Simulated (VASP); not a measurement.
The input files of a VASP run:

**KPOINTS**
```
k-points along high-symmetry lines
5
Line-mode
Reciprocal
  0.000000   0.000000   0.000000 ! GAMMA
  0.500000  -0.000000   0.000000 ! M

  0.500000  -0.000000   0.000000 ! M
  0.333333   0.333333   0.000000 ! K

  0.333333   0.333333   0.000000 ! K
  0.000000   0.000000   0.000000 ! GAMMA

  0.000000   0.000000   0.000000 ! GAMMA
  0.000000   0.000000   0.500000 ! A

  0.000000   0.000000   0.500000 ! A
  0.500000  -0.000000   0.500000 ! L

  0.500000  -0.000000   0.500000 ! L
  0.333333   0.333333   0.500000 ! H

  0.333333   0.333333   0.500000 ! H
  0.000000   0.000000   0.500000 ! A

  0.500000  -0.000000   0.500000 ! L
  0.500000  -0.000000   0.000000 ! M

  0.333333   0.333333   0.500000 ! H
  0.333333   0.333333   0.000000 ! K
```

INCAR:
```
SYSTEM = CdI2
PREC = Accurate
ENCUT = 400
EDIFF = 1E-6
NELM = 100
ALGO = Normal
LREAL = .FALSE.
LASPH = .TRUE.
ISMEAR = 0
SIGMA = 0.05
GGA = PE
LMAXMIX = 4
LWAVE = .FALSE.
LCHARG = .FALSE.
ISIF = 2
```

POSCAR:
```
CdI2
1
    2.1200000000    -3.6719480000     0.0000000000
    2.1200000000     3.6719480000     0.0000000000
    0.0000000000     0.0000000000     6.8600000000
Cd I
1 2
Direct
  0.0000000000   0.0000000000   0.0000000000
  0.3333330000   0.6666670000   0.2490000000
  0.6666670000   0.3333330000   0.7510000000
```

POTCAR, in this order: Cd I (PBE.64 set). Program: vasp_std.

**Question.** Does this input run properly? What does VASP do?

**Answer.** There is a fault: a line-mode KPOINTS file was used for a self-consistent run. The run ends without an error. Against the sound run, the energy per atom (σ→0) rises by 0.201 eV/atom; the pressure rises by 1.59 GPa.

### standard output
```
 POSCAR found type information on POSCAR CdI
 POSCAR found :  2 types and       3 ions
 Reading from existing POTCAR
 Reading from existing POTCAR
 LDA part: xc-table for (Slater+PW92), standard interpolation
 POSCAR, INCAR and KPOINTS ok, starting setup
 WAVECAR not read
 entering main loop
       N       E                     dE             d eps       ncg     rms          rms(c)
DAV:   1     0.144190327904E+03    0.14419E+03   -0.10190E+04  1538   0.106E+03
DAV:   2     0.241250039608E+01   -0.14178E+03   -0.13883E+03  1893   0.255E+02
DAV:   3    -0.515055933282E+01   -0.75631E+01   -0.75525E+01  1808   0.611E+01
DAV:   4    -0.526092739382E+01   -0.11037E+00   -0.11036E+00  2293   0.677E+00
DAV:   5    -0.526152236222E+01   -0.59497E-03   -0.59496E-03  1949   0.449E-01    0.671E+00
DAV:   6    -0.489932706855E+01    0.36220E+00   -0.80261E-01  1596   0.917E+00    0.569E+00
DAV:   7    -0.486953503770E+01    0.29792E-01   -0.27429E-01  1694   0.336E+00    0.240E+00
DAV:   8    -0.486991328195E+01   -0.37824E-03   -0.33441E-02  1644   0.215E+00    0.485E-01
DAV:   9    -0.486985451007E+01    0.58772E-04   -0.37111E-03  1805   0.715E-01    0.155E-01
DAV:  10    -0.486987389296E+01   -0.19383E-04   -0.46655E-04  1597   0.236E-01    0.358E-02
DAV:  11    -0.486988639815E+01   -0.12505E-04   -0.40831E-05  1797   0.567E-02    0.156E-02
DAV:  12    -0.486988759893E+01   -0.12008E-05   -0.27921E-06  1605   0.156E-02    0.956E-03
DAV:  13    -0.486988889412E+01   -0.12952E-05   -0.30159E-06  1618   0.120E-02    0.262E-03
DAV:  14    -0.486988884581E+01    0.48308E-07   -0.23277E-07   835   0.515E-03
   1 F= -.48698888E+01 E0= -.48698888E+01  d E =-.315169E-11
```

**OUTCAR**
```
------------------------ aborting loop because EDIFF is reached ----------------------------------------
  FORCE on cell =-STRESS in cart. coord.  units (eV):
  Direction    XX          YY          ZZ          XY          YZ          ZX
  --------------------------------------------------------------------------------------
  Total        2.7844958      2.7844962      1.4191487      0.0000000     -0.0000000     -0.0000000
  in kB       41.7705942     41.7706007     21.2888392      0.0000000     -0.0000000     -0.0000000
  external PRESSURE =      34.9433447 kB  Pullay stress =       0.0000000 kB
  volume of cell :      106.80
      direct lattice vectors                 reciprocal lattice vectors
     2.120000000 -3.671948000  0.000000000     0.235849057 -0.136167506  0.000000000
     2.120000000  3.671948000  0.000000000     0.235849057  0.136167506  0.000000000
     0.000000000  0.000000000  6.860000000     0.000000000  0.000000000  0.145772595
  FREE ENERGIE OF THE ION-ELECTRON SYSTEM (eV)
  ---------------------------------------------------
  free  energy   TOTEN  =        -4.8698888458 eV

  energy  without entropy=       -4.8698888458  energy(sigma->0) =       -4.86988885
```
(Selected blocks of OUTCAR.)

To mend it, correct KPOINTS.
KPOINTS:
```
Automatic mesh
0
Gamma
5 5 3
0 0 0
```
The mended run (PBE GGA, plane waves, VASP's PBE PAW potentials (set 64)) converges, and its OSZICAR ends with
```
   1 F= -.54743705E+01 E0= -.54743705E+01  d E =-.129594E-14
```

The compound is CdI2 in the 1T layered structure. The cell was not relaxed at this level.
